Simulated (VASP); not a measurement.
VASP runs on BP (zinc blende) share one base input (PBE GGA, plane waves, VASP's PBE PAW potentials (set 64)) and change the settings named in each case.

### KPOINTS
```
Automatic mesh
0
gamma
  9 9 9
0 0 0
```

INCAR:
```
LCHARG=.False.
SIGMA=0.05
LWAVE=.False.
ALGO=Normal
NELM=100
LREAL=.False.   # projection in real space or not
EDIFF=1E-6
SYSTEM=BP
ISIF=2
ISMEAR=0   # Gaussian
GGA=PE
PREC=Accurate
LASPH=.True.   # aspherical one-centre terms
ENCUT=520
```

POSCAR:
```
BP
1
    0.0000000000     2.2700000000     2.2700000000
    2.2700000000     0.0000000000     2.2700000000
    2.2700000000     2.2700000000     0.0000000000
B P
1 1
Direct
  0.0000000000   0.0000000000   0.0000000000
  0.2500000000   0.2500000000   0.2500000000
```

POTCAR, in this order: B P (PBE.64 set). Program: vasp_std.

```
change         E(σ→0) (eV/atom)  −TS (eV)
-------------  ----------------  --------
base run                -6.4651    0.0000
NELECT = 7.5                [?]       [?]
NELECT = 7.9            -6.8153   -0.0008
NELECT = 7.98           -6.5374   -0.0006
NELECT = 8.02               [?]       [?]
NELECT = 8.1            -6.0183   -0.0009
NELECT = 8.5            -4.0993   -0.0010
```

Q: Fill in the missing entries.

A: 
- NELECT = 8.02, E(σ→0) (eV/atom): -6.3782
- NELECT = 8.02, −TS (eV): -0.0002
- NELECT = 7.5, E(σ→0) (eV/atom): -8.0317
- NELECT = 7.5, −TS (eV): -0.0021

Charged cells carry a uniform compensating background. Their total energies depend on the arbitrary zero of the average electrostatic potential, so the fall in energy on removing electrons is no sign of greater stability and gives no ionisation energy. The small −TS terms of the doped cells also depend on the k-mesh.

Left out are runs that ran out of time, are held back, or changed the cell or the kind of run, fixed moments of cells without a moment, rows past the twelfth, gaps on odd meshes, pressures of charged cells and columns that move by less than the noise.

The compound is BP in the zinc blende structure. The cell was not relaxed at this level.
